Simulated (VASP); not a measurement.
All values below come from PBE GGA, VASP's PBE PAW potentials (set 64) (plane waves; VASP 6.6.1).

VASP ran on this input.

### KPOINTS
```
Automatic
0
Gamma
  7 5 1
0 0 0
```

### POSCAR
```
PtAl2(110) slab
1
    4.2024604987     0.0000000000     0.0000000000
    0.0000000000     5.9431767418     0.0000000000
    0.0000000000     0.0000000000    31.8940469231
Al Pt
16 8
Direct
  0.5000000000   0.2371958167   0.2715516119
  0.0000000000   0.2481594965   0.3348520843
  0.0000000000   0.7518405035   0.3348520843
  0.5000000000   0.7628041833   0.2715516119
  0.5000000000   0.2519872829   0.4003376369
  0.0000000000   0.2491802062   0.4669045143
  0.0000000000   0.7508197938   0.4669045143
  0.5000000000   0.7480127171   0.4003376369
  0.5000000000   0.2508197938   0.5330954857
  0.0000000000   0.2480127171   0.5996623631
  0.0000000000   0.7519872829   0.5996623631
  0.5000000000   0.7491802062   0.5330954857
  0.5000000000   0.2518405035   0.6651479157
  0.0000000000   0.2628041833   0.7284483881
  0.0000000000   0.7371958167   0.7284483881
  0.5000000000   0.7481594965   0.6651479157
  0.0000000000   1.0000000000   0.2705635306
  0.5000000000   0.5000000000   0.3336142361
  0.0000000000   1.0000000000   0.4007946924
  0.5000000000   0.5000000000   0.4666539793
  0.0000000000   1.0000000000   0.5333460207
  0.5000000000   0.5000000000   0.5992053076
  0.0000000000   1.0000000000   0.6663857639
  0.5000000000   0.5000000000   0.7294364694
```

INCAR:
```
ISMEAR=1
LASPH=.TRUE.   # aspherical one-centre terms
NELMIN=4
EDIFF=1E-6   # SCF stop (eV)
LWAVE=.FALSE.
LMAXMIX=6   # l cut-off of mixed one-centre charges
SIGMA=0.1
PREC=Normal
GGA=PE   # PBE
LDIPOL=.TRUE.
LORBIT=11
ENCUT=400   # plane-wave cut-off (eV)
DIPOL=0.5 0.5 0.5
LREAL=Auto   # projection in real space or not
LVHAR=.TRUE.
ALGO=Normal
NELM=100   # most electronic steps
IDIPOL=3
SYSTEM=PtAl2(110) slab
LCHARG=.FALSE.
```

POTCAR, in this order: Al Pt (PBE.64 set). Program: vasp_std. Read from the step before: WAVECAR.

Output

OSZICAR:
```
       N       E                     dE             d eps       ncg     rms          rms(c)
DAV:   1    -0.125867797358E+03   -0.12587E+03   -0.34026E-05  1937   0.314E-02    0.965E-03
DAV:   2    -0.125867844744E+03   -0.47386E-04   -0.34057E-04  2540   0.950E-02    0.232E-02
DAV:   3    -0.125867788855E+03    0.55890E-04   -0.17694E-04  2432   0.655E-02    0.158E-03
DAV:   4    -0.125867789347E+03   -0.49201E-06   -0.52250E-06  1835   0.554E-03
   1 F= -.12586779E+03 E0= -.12586960E+03  d E =0.542130E-02
```

**OUTCAR**
```
------------------------ aborting loop because EDIFF is reached ----------------------------------------
  FORCE on cell =-STRESS in cart. coord.  units (eV):
  Direction    XX          YY          ZZ          XY          YZ          ZX
  --------------------------------------------------------------------------------------
  Total       -2.0226027     -2.4347848     -1.1064716      0.0000000      0.0000000      0.0000000
  in kB       -4.0680778     -4.8971031     -2.2254556      0.0000000      0.0000000      0.0000000
  external PRESSURE =      -3.7302122 kB  Pullay stress =       0.0000000 kB
  volume of cell :      796.58
      direct lattice vectors                 reciprocal lattice vectors
     4.202460499  0.000000000  0.000000000     0.237955836  0.000000000  0.000000000
     0.000000000  5.943176742  0.000000000     0.000000000  0.168260182  0.000000000
     0.000000000  0.000000000 31.894046923     0.000000000  0.000000000  0.031353814
 POSITION                                       TOTAL-FORCE (eV/Angst)
 -----------------------------------------------------------------------------------
      2.10123      1.40970      8.66088        -0.000000     -0.003072      0.000168
      0.00000      1.47486     10.67979         0.000000      0.009874      0.017360
      0.00000      4.46832     10.67979        -0.000000     -0.009874      0.017360
      2.10123      4.53348      8.66088        -0.000000      0.003072      0.000168
      2.10123      1.49760     12.76839         0.000000     -0.007314      0.001824
      0.00000      1.48092     14.89147        -0.000000     -0.000288      0.008612
      0.00000      4.46225     14.89147        -0.000000      0.000288      0.008612
      2.10123      4.44557     12.76839         0.000000      0.007314      0.001824
      2.10123      1.49067     17.00257         0.000000      0.000288     -0.008612
      0.00000      1.47398     19.12566        -0.000000      0.007314     -0.001824
      0.00000      4.46919     19.12566         0.000000     -0.007314     -0.001824
      2.10123      4.45251     17.00257        -0.000000     -0.000288     -0.008612
      2.10123      1.49673     21.21426         0.000000     -0.009874     -0.017360
      0.00000      1.56189     23.23317        -0.000000      0.003072     -0.000168
      0.00000      4.38129     23.23317        -0.000000     -0.003072     -0.000168
      2.10123      4.44644     21.21426        -0.000000      0.009874     -0.017360
      0.00000      0.00000      8.62937        -0.000000     -0.000000      0.002537
      2.10123      2.97159     10.64031        -0.000000     -0.000000      0.041927
      0.00000      0.00000     12.78296        -0.000000     -0.000000     -0.004388
      2.10123      2.97159     14.88348        -0.000000     -0.000000      0.021471
      0.00000      0.00000     17.01056        -0.000000     -0.000000     -0.021471
      2.10123      2.97159     19.11108        -0.000000     -0.000000      0.004388
      0.00000      0.00000     21.25374        -0.000000     -0.000000     -0.041927
      2.10123      2.97159     23.26468        -0.000000     -0.000000     -0.002537
 -----------------------------------------------------------------------------------
    total drift:                                0.000000     -0.000000      0.000000
  FREE ENERGIE OF THE ION-ELECTRON SYSTEM (eV)
  ---------------------------------------------------
  free  energy   TOTEN  =      -125.8677893465 eV

  energy  without entropy=     -125.8732106476  energy(sigma->0) =     -125.86959645

 total charge

# of ion       s       p       d       tot
------------------------------------------
    1        0.448   0.321   0.000   0.768
    2        0.398   0.360   0.000   0.758
    3        0.398   0.360   0.000   0.758
    4        0.448   0.321   0.000   0.768
    5        0.399   0.353   0.000   0.752
    6        0.399   0.355   0.000   0.753
    7        0.399   0.355   0.000   0.753
    8        0.399   0.353   0.000   0.752
    9        0.399   0.355   0.000   0.753
   10        0.399   0.353   0.000   0.752
   11        0.399   0.353   0.000   0.752
   12        0.399   0.355   0.000   0.753
   13        0.398   0.360   0.000   0.758
   14        0.448   0.321   0.000   0.768
   15        0.448   0.321   0.000   0.768
   16        0.398   0.360   0.000   0.758
   17        0.814   0.531   8.183   9.528
   18        0.829   0.721   8.146   9.695
   19        0.824   0.707   8.142   9.673
   20        0.824   0.699   8.144   9.666
   21        0.824   0.699   8.144   9.666
   22        0.824   0.707   8.142   9.673
   23        0.829   0.721   8.146   9.695
   24        0.814   0.531   8.183   9.528
--------------------------------------------------
tot         13.155  10.868  65.228  89.251
```
(Selected blocks of OUTCAR.)

The run did not end as a converged relaxation.

The cell is a thin slab with vacuum, built from PtAl2 (fluorite): (110) face.
